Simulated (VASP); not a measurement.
Input:

```
CELL_PARAMETERS angstrom
      0.00000     3.20350     3.20350
      3.20350     0.00000     3.20350
      3.20350     3.20350     0.00000
ATOMIC_POSITIONS crystal
  Mg 0.25000 0.25000 0.25000
  Mg 0.75000 0.75000 0.75000
  Ge 0.99220 0.00780 0.99220
```

Computed with PBE GGA, VASP's PBE PAW potentials (set 64) (plane waves; VASP). Settings: 480 eV cut-off, 6×6×6 Γ-centred mesh, Gaussian smearing of 0.050 eV, potentials Mg Ge_d.

### Question
Predict the energy per atom (σ→0), largest force.

### Answer

```json
{
 "energy per atom (σ→0)": "-2.777 eV/atom",
 "largest_force": "0.235 eV/Å"
}
```

Total energies compare only between runs with the same potentials, cut-off and functional.

The compound is Mg2Ge in the antifluorite structure. This cell was strained or had an atom moved on purpose.
